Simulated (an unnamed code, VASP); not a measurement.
# Cross-check of Cs4Cd3PbCl12 between VASP and the unnamed code, part 2 of 3

One calculation is typed for both programs; each brings its own data sets. How far apart do they land? The cell is generated by rule, not measured, and may not be a known phase. The two relaxations start from unlike cells of this crystal (the structure described is the unnamed code's start), so only their ends are compared.

VASP 6.6.1 and the unnamed code.

So far: The structure; the unnamed code: relaxation of cell and atoms, LDA, pair 1.

## 3. VASP: relaxation of cell and atoms, LDA, pair 1

Level of this step: LDA; plane waves and PAW (Cs_sv, Cd, Pb_d, Cl); invented cell (VASP).

Its own start cell and the same functional (in two slightly different forms), mesh and smearing now go to VASP, with its own data sets.

Lines of VASP's logs that name or quote its potential files are left out.

Contents of INCAR:

```
SYSTEM = Cs4Cd3PbCl12
PREC = Accurate
ENCUT = 500
EDIFF = 1E-07
NELM = 120
ISMEAR = -1
SIGMA = 0.02
LREAL = .FALSE.
ALGO = Normal
GGA = PW92
NBANDS = 105
LORBIT = 11
LWAVE = .FALSE.
LCHARG = .FALSE.
ISIF = 3
IBRION = 2
NSW = 80
EDIFFG = -0.005
LASPH = .TRUE.
GGA_COMPAT = .FALSE.
NELMIN = 4
EFERMI = MIDGAP
KPAR = 2
```

Contents of POSCAR:

```
Cs4Cd3PbCl12
1.0
   -5.2208290593      5.2208290593      5.2208290593
    5.2208290593     -5.2208290593      5.2208290593
    5.2208290593      5.2208290593     -5.2208290593
Cs Cd Pb Cl
4 3 1 12
Direct
    0.0000000000      0.0000000000      0.0000000893
    0.5000000000      0.5000000000      0.0000000893
    0.5000000000      0.0000000000      0.5000000893
    0.0000000000      0.5000000000      0.5000000893
    0.5000000000      0.5000000000      0.5000000893
    0.0000000000      0.5000000000      0.0000000893
    0.5000000000      0.0000000000      0.0000000893
    0.0000000000      0.0000000000      0.5000000893
    0.2610595930      0.2610595930      0.5000000893
    0.7389404070      0.7389404070      0.5000000893
    0.7500000000      0.2500000000      0.0000000893
    0.2500000000      0.7500000000      0.0000000893
    0.5000000000      0.2500000000      0.2500000893
    0.0000000000      0.7389404070      0.2389404963
    0.0000000000      0.2610595930      0.7610596823
    0.5000000000      0.7500000000      0.7500000893
    0.2500000000      0.5000000000      0.2500000893
    0.7389404070      0.0000000000      0.2389404963
    0.7500000000      0.5000000000      0.7500000893
    0.2610595930      0.0000000000      0.7610596823
```

Contents of KPOINTS:

```
Automatic mesh
0
Gamma
2 2 2
0 0 0
```

Potentials, in the order of the species: Cs_sv, Cd, Pb_d and Cl (LDA family, release 64).

Run with:

```
$ mpirun -np 4 vasp_std
```

Numbers of over 12 decimals in the logs are rounded to 6 here.

Log:

```text
[banner, memory and clock lines left out]
running    4 mpi-ranks, on    1 nodes
 distrk:  each k-point on    2 cores,    2 groups
 distr:  one band on    1 cores,    2 groups

 POSCAR found type information on POSCAR CsCdPbCl
 POSCAR found :  4 types and      20 ions
|                                                                             |
|               ----> ADVICE to this user running VASP <----                  |
|                                                                             |
|     You have a (more or less) 'large supercell' and for larger cells it     |
|     might be more efficient to use real-space projection operators.         |
|     Therefore, try LREAL= Auto in the INCAR file.                           |
|     Mind: For very accurate calculation, you might also keep the            |
|     reciprocal projection scheme (i.e. LREAL=.FALSE.).                      |
|                                                                             |

|                                                                             |
|               ----> ADVICE to this user running VASP <----                  |
|                                                                             |
|     You enforced a specific xc type in the INCAR file but a different       |
|     [... a line on the potential file left out ...]
|     I HOPE YOU KNOW WHAT YOU ARE DOING!                                     |
|                                                                             |

 LDA part: xc-table for (Slater(with rela. corr.)+PW92), standard interpolation
|                                                                             |
|           W    W    AA    RRRRR   N    N  II  N    N   GGGG   !!!           |
|           W    W   A  A   R    R  NN   N  II  NN   N  G    G  !!!           |
|           W    W  A    A  R    R  N N  N  II  N N  N  G       !!!           |
|           W WW W  AAAAAA  RRRRR   N  N N  II  N  N N  G  GGG   !            |
|           WW  WW  A    A  R   R   N   NN  II  N   NN  G    G                |
|           W    W  A    A  R    R  N    N  II  N    N   GGGG   !!!           |
|                                                                             |
|     The number of bands has been changed from the values supplied in        |
|     The orbitals not found in the WAVECAR file will be initialized with     |
|     random numbers, which is usually adequate. For correlated               |
|     calculations, however, you should redo the groundstate calculation.     |
|     I found NBANDS = 105. Now, NBANDS = 106.                                |
|                                                                             |

 POSCAR, INCAR and KPOINTS ok, starting setup
 FFT: planning ... GRIDC
 FFT: planning ... GRID_SOFT
 FFT: planning ... GRID
 WAVECAR not read
 entering main loop
       N       E                     dE             d eps       ncg     rms          rms(c)
DAV:   1     0.139778748351E+04    0.13978E+04   -0.75200E+04   636   0.141E+03
DAV:   2     0.943461903452E+02   -0.13034E+04   -0.12532E+04   786   0.322E+02
DAV:   3    -0.677308804886E+02   -0.16208E+03   -0.16102E+03   784   0.128E+02
DAV:   4    -0.733580955682E+02   -0.56272E+01   -0.56114E+01   816   0.278E+01
DAV:   5    -0.735629673244E+02   -0.20487E+00   -0.20479E+00   864   0.487E+00    0.175E+01
DAV:   6    -0.703386563174E+02    0.32243E+01   -0.64949E+00   912   0.148E+01    0.141E+01
DAV:   7    -0.699881492499E+02    0.35051E+00   -0.30046E+00   848   0.673E+00    0.667E+00
DAV:   8    -0.699780309884E+02    0.10118E-01   -0.90891E-01   774   0.486E+00    0.193E+00
DAV:   9    -0.699596603730E+02    0.18371E-01   -0.83698E-02   800   0.197E+00    0.392E-01
DAV:  10    -0.699601906632E+02   -0.53029E-03   -0.15764E-02   764   0.461E-01    0.169E-01
DAV:  11    -0.699600674875E+02    0.12318E-03   -0.28371E-03   752   0.303E-01    0.104E-01
DAV:  12    -0.699601151362E+02   -0.47649E-04   -0.21718E-04   816   0.891E-02    0.835E-02
DAV:  13    -0.699600938131E+02    0.21323E-04   -0.11783E-04   848   0.609E-02    0.145E-02
DAV:  14    -0.699600939611E+02   -0.14804E-06   -0.22048E-05   840   0.214E-02    0.861E-03
DAV:  15    -0.699600936210E+02    0.34008E-06   -0.34407E-06   760   0.807E-03    0.440E-03
DAV:  16    -0.699600934845E+02    0.13658E-06   -0.62892E-07   656   0.283E-03    0.346E-03
DAV:  17    -0.699600933935E+02    0.90920E-07   -0.25282E-07   528   0.254E-03
   1 F= -.69960093E+02 E0= -.69960093E+02  d E =-.699601E+02
 curvature:   0.00 expect dE= 0.000E+00 dE for cont linesearch  0.000E+00
 trial: gam= 0.00000 g(F)=  0.228E-05 g(S)=  0.880E-04 ort = 0.000E+00 (trialstep = 0.100E+01)
 search vector abs. value=  0.903E-04
 bond charge predicted
       N       E                     dE             d eps       ncg     rms          rms(c)
DAV:   1    -0.699609473454E+02   -0.85386E-03   -0.19201E-02   760   0.635E-01    0.185E-01
DAV:   2    -0.699602364913E+02    0.71085E-03   -0.16977E-03   758   0.213E-01    0.674E-02
DAV:   3    -0.699601390250E+02    0.97466E-04   -0.30464E-04   792   0.730E-02    0.510E-02
DAV:   4    -0.699601284504E+02    0.10575E-04   -0.25783E-05   868   0.234E-02    0.832E-03
DAV:   5    -0.699601274677E+02    0.98268E-06   -0.43904E-06   816   0.904E-03    0.290E-03
DAV:   6    -0.699601274611E+02    0.65975E-08   -0.41773E-07   686   0.284E-03
   2 F= -.69960127E+02 E0= -.69960127E+02  d E =-.340676E-04
 trial-energy change:   -0.000034  1 .order   -0.000042   -0.000090    0.000007
 step:   0.8804(harm=  0.9305)  dis= 0.00012  next Energy=   -69.960128 (dE=-0.345E-04)
 reached required accuracy - stopping structural energy minimisation
```

Hardware: 4 MPI ranks of Intel Xeon 6975P-C (Granite Rapids), shared host.

From OUTCAR (step 3):

```text
ion  position               nearest neighbor table
   1  0.000  0.000  0.000-
   2  0.500  0.500  0.000-
   3  0.500  0.000  0.500-
   4  0.000  0.500  0.500-
   5  0.500  0.500  0.500-   9 2.49  10 2.49  13 2.61  16 2.61  17 2.61  19 2.61
   6  0.000  0.500  0.000-  14 2.49  15 2.49  11 2.61  12 2.61  17 2.61  19 2.61
   7  0.500  0.000  0.000-  18 2.49  20 2.49  13 2.61  16 2.61  11 2.61  12 2.61
   8  0.000  0.000  0.500-   9 2.73  10 2.73  14 2.73  15 2.73  18 2.73  20 2.73
   9  0.261  0.261  0.500-   5 2.49   8 2.73
  10  0.739  0.739  0.500-   5 2.49   8 2.73
  11  0.750  0.250  0.000-   6 2.61   7 2.61
  12  0.250  0.750  0.000-   6 2.61   7 2.61
  13  0.500  0.250  0.250-   5 2.61   7 2.61
  14  0.000  0.739  0.239-   6 2.49   8 2.73
  15  0.000  0.261  0.761-   6 2.49   8 2.73
  16  0.500  0.750  0.750-   5 2.61   7 2.61
  17  0.250  0.500  0.250-   5 2.61   6 2.61
  18  0.739  0.000  0.239-   7 2.49   8 2.73
  19  0.750  0.500  0.750-   5 2.61   6 2.61
  20  0.261  0.000  0.761-   7 2.49   8 2.73

  LATTYP: Found a body centered cubic cell.
 ALAT       =    10.4416581186

 Subroutine GETGRP returns: Found 48 space group operations
 (whereof 12 operations were pure point group operations)

The static configuration has the point symmetry D_3d.
 The point group associated with its full space group is O_h .

 Found      3 irreducible k-points:

   k-points           NKPTS =      3   k-points in BZ     NKDIM =      3   number of bands    NBANDS=    106

   dimension x,y,z NGX =    70 NGY =   70 NGZ =   70
   dimension x,y,z NGXF=   140 NGYF=  140 NGZF=  140

   ENCUT  =  500.0 eV  36.75 Ry    6.06 a.u.  16.49 16.49 16.49*2*pi/ulx,y,z

   NELECT =     170.0000    total number of electrons

 k-points in reciprocal lattice and weights: Automatic mesh
   0.00000000  0.00000000  0.00000000       0.125
   0.50000000  0.00000000  0.00000000       0.750
   0.50000000  0.50000000  0.50000000       0.125

 average (electrostatic) potential at core
       1 -47.3388       2 -47.3388       3 -47.3388       4 -47.3388       5 -40.1030
       6 -40.1030       7 -40.1030       8 -95.3030       9 -97.4407      10 -97.4407
      11 -97.0768      12 -97.0768      13 -97.0768      14 -97.4407      15 -97.4407
      16 -97.0768      17 -97.0768      18 -97.4407      19 -97.0768      20 -97.4407

 E-fermi :   2.3893

 k-point     1 :       0.0000    0.0000    0.0000
  band No.  band energies     occupation
    ...
     81      -0.0769      2.00000
     82      -0.0769      2.00000
     83      -0.0342      2.00000
     84      -0.0342      2.00000
     85       0.3447      2.00000
     86       4.2936      0.00000
     87       5.3106      0.00000
     88       5.3106      0.00000
     89       5.3106      0.00000
     90       5.6841      0.00000
    ...

 k-point     2 :       0.5000    0.0000    0.0000
  band No.  band energies     occupation
    ...
     81      -0.3126      2.00000
     82      -0.2261      2.00000
     83      -0.1850      2.00000
     84      -0.1474      2.00000
     85       0.4966      2.00000
     86       3.5648      0.00000
     87       4.6824      0.00000
     88       4.9352      0.00000
     89       5.2593      0.00000
     90       6.3404      0.00000
    ...

 k-point     3 :       0.5000    0.5000    0.5000
  band No.  band energies     occupation
    ...
     81      -0.0462      2.00000
     82      -0.0462      2.00000
     83       0.1290      2.00000
     84       0.1290      2.00000
     85       1.2137      2.00000
     86       4.7564      0.00000
     87       4.7564      0.00000
     88       4.8896      0.00000
     89       4.8896      0.00000
     90       4.8896      0.00000
    ...

  Total        0.0088182      0.0088182      0.0088182     -0.0000000     -0.0000000     -0.0000000
  in kB        0.0248405      0.0248405      0.0248405     -0.0000000     -0.0000000     -0.0000000
  external PRESSURE =       0.0248405 kB  Pullay stress =       0.0000000 kB

  energy-cutoff  :      500.00
  volume of cell :      568.76
      direct lattice vectors                 reciprocal lattice vectors
    -5.219440495  5.219440495  5.219440495     0.000000000  0.095795708  0.095795708
     5.219440495 -5.219440495  5.219440495     0.095795708  0.000000000  0.095795708
     5.219440495  5.219440495 -5.219440495     0.095795708  0.095795708  0.000000000

 POSITION                                       TOTAL-FORCE (eV/Angst)
 -----------------------------------------------------------------------------------
      0.00000      0.00000     -0.00000         0.000000     -0.000000      0.000000
      0.00000      0.00000      5.21944        -0.000000     -0.000000      0.000000
      0.00000      5.21944     -0.00000         0.000000     -0.000000      0.000000
      5.21944      0.00000     -0.00000         0.000000     -0.000000      0.000000
      2.60972      2.60972      2.60972        -0.000000     -0.000000      0.000000
      2.60972     -2.60972      2.60972         0.000000     -0.000000      0.000000
     -2.60972      2.60972      2.60972         0.000000     -0.000000      0.000000
      2.60972      2.60972     -2.60972        -0.000000     -0.000000      0.000000
      2.60972      2.60972      0.11558         0.000000     -0.000000      0.000357
      2.60972      2.60972      5.10385        -0.000000     -0.000000     -0.000357
     -2.60972      2.60972      5.21944         0.000000     -0.000000      0.000000
      2.60972     -2.60972      5.21944        -0.000000     -0.000000      0.000000
      0.00000      2.60972      2.60972         0.000000     -0.000000      0.000000
      5.10386     -2.60972      2.60972        -0.000357     -0.000000      0.000000
      5.33503      2.60972     -2.60972         0.000357     -0.000000      0.000000
      5.21944      2.60972      2.60972        -0.000000     -0.000000      0.000000
      2.60972      0.00000      2.60972         0.000000     -0.000000      0.000000
     -2.60972      5.10386      2.60972        -0.000000     -0.000357      0.000000
      2.60972      5.21944      2.60972         0.000000     -0.000000      0.000000
      2.60972      5.33503     -2.60972        -0.000000      0.000357      0.000000
 -----------------------------------------------------------------------------------
    total drift:                               -0.000923     -0.000923      0.000923

  FREE ENERGIE OF THE ION-ELECTRON SYSTEM (eV)
  ---------------------------------------------------
  free  energy   TOTEN  =       -69.9601274611 eV

  energy  without entropy=      -69.9601274611  energy(sigma->0) =      -69.96012746

 reached required accuracy - stopping structural energy minimisation

 total charge
# of ion       s       p       d       tot
------------------------------------------
    1        1.828   4.686   0.025   6.539
    2        1.828   4.686   0.025   6.539
    3        1.828   4.686   0.025   6.539
    4        1.828   4.686   0.025   6.539
    5        0.362   0.278   9.612  10.252
    6        0.362   0.278   9.612  10.252
    7        0.362   0.278   9.612  10.252
    8        1.513   0.500   9.869  11.882
    9        1.596   3.518   0.000   5.115
   10        1.596   3.518   0.000   5.115
   11        1.593   3.512   0.000   5.105
   12        1.593   3.512   0.000   5.105
   13        1.593   3.512   0.000   5.105
   14        1.596   3.518   0.000   5.115
   15        1.596   3.518   0.000   5.115
   16        1.593   3.512   0.000   5.105
   17        1.593   3.512   0.000   5.105
   18        1.596   3.518   0.000   5.115
   19        1.593   3.512   0.000   5.105
   20        1.596   3.518   0.000   5.115
--------------------------------------------------
tot         29.045  62.261  38.804 130.110
```

The run keeps the 48 symmetry operations of its start, so it cannot find a distortion of lower symmetry.

## 4. Comparison

Known differences besides the potentials themselves: the data sets hold 194 valence electrons in the unnamed code (on its PAW soft_1 files) and 170 in VASP; the cutoff is 420 eV in the unnamed code and 500 eV in VASP; VASP's log shows a relativistic correction to its local exchange, the unnamed code's none; the unnamed code adds a Pulay correction to the stress that steers its cell, VASP none. Total energies have different zeros and are not compared.

Compared:

```
                                         quantity  unnamed   VASP  difference
                                      volume (Å³)  566.50  568.76     -0.40 %
edge a after relaxation, in the typed setting (Å)   9.028   9.040     -0.13 %
```

[end of part 2 of 3]

[Lines on the potential files, build, host, timing and source positions are cut from VASP's logs without a mark.]

[Logs are printed without paths, hosts, clocks, repeated set-up lines and the standing remarks that a program may print on its own settings, such as how far it seeks lower states.]

[Hosts, paths, dates, database ids (printed as entryN), source tags and the programs' standing remarks are cut or masked in the printed files.]

[VASP runs that did not converge can be left out without a line of their own.]
